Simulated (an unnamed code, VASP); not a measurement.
# Si3B2: VASP beside the unnamed code

```xyz
10
Lattice="4.9176 0.0000 0.0000 -2.4588 4.2588 0.0000 0.0000 0.0000 4.8506" Properties=species:S:1:pos:R:3 pbc="T T T"
Si    3.6022    0.7595    2.4253
Si    2.4588    2.7398    2.4253
Si    1.3154    0.7595    2.4253
Si   -1.1434    3.4993    2.4253
Si    0.0000    1.5189    2.4253
Si    1.1434    3.4993    2.4253
B     2.4588    0.0000    2.4253
B    -1.2294    2.1294    2.4253
B     1.2294    2.1294    2.4253
B     0.0000    0.0000    2.4253
```

Alike in both runs: task single point; functional PBE; k mesh 6 × 6 × 4; occupations gaussian, width 0.1 eV; no spin polarisation.

|  | VASP | unnamed code |
| --- | --- | --- |
| version | VASP 6.6.1 | unnamed code |
| potentials or method | VASP PAW PBE potentials, release 64 (Si, B) | scalar-relativistic, plane waves, PAW |
| plane-wave cutoff (eV) | 520 | 420 |
| valence electrons in the cell | 36 | 36 |

The unnamed code gave:

- gap on the k mesh at the Fermi level (eV): none
- rms of the force components (eV/Å): 11.345

Q: What did VASP give for the same quantities?

A: gap on the k mesh at the Fermi level (eV): none; rms of the force components (eV/Å): 11.253.

Atom by atom the forces differ by 0.091 eV/Å (rms over components). A gap of «none» marks a metal or a gap that the smearing closes. With one functional, cell and mesh, what is left measures potentials, basis and numerics.

Caveats: forces of over 1 eV/Å show positions far from the minimum, so gaps and moduli don't describe the material at rest.

Cost of the runs:

- unnamed code: 1.8 s of wall time on 1 thread of an AMD EPYC 9R45 (Zen 5), started by `dft run input.yaml --threads 1 --pin off --max-ram 2560MiB --backend cpu --events-out ev --progress --plain --runs-dir out`.

Each run was timed once on a host shared with other jobs, which can slow it. A run may also have computed things that aren't shown. The unnamed code was a development build.
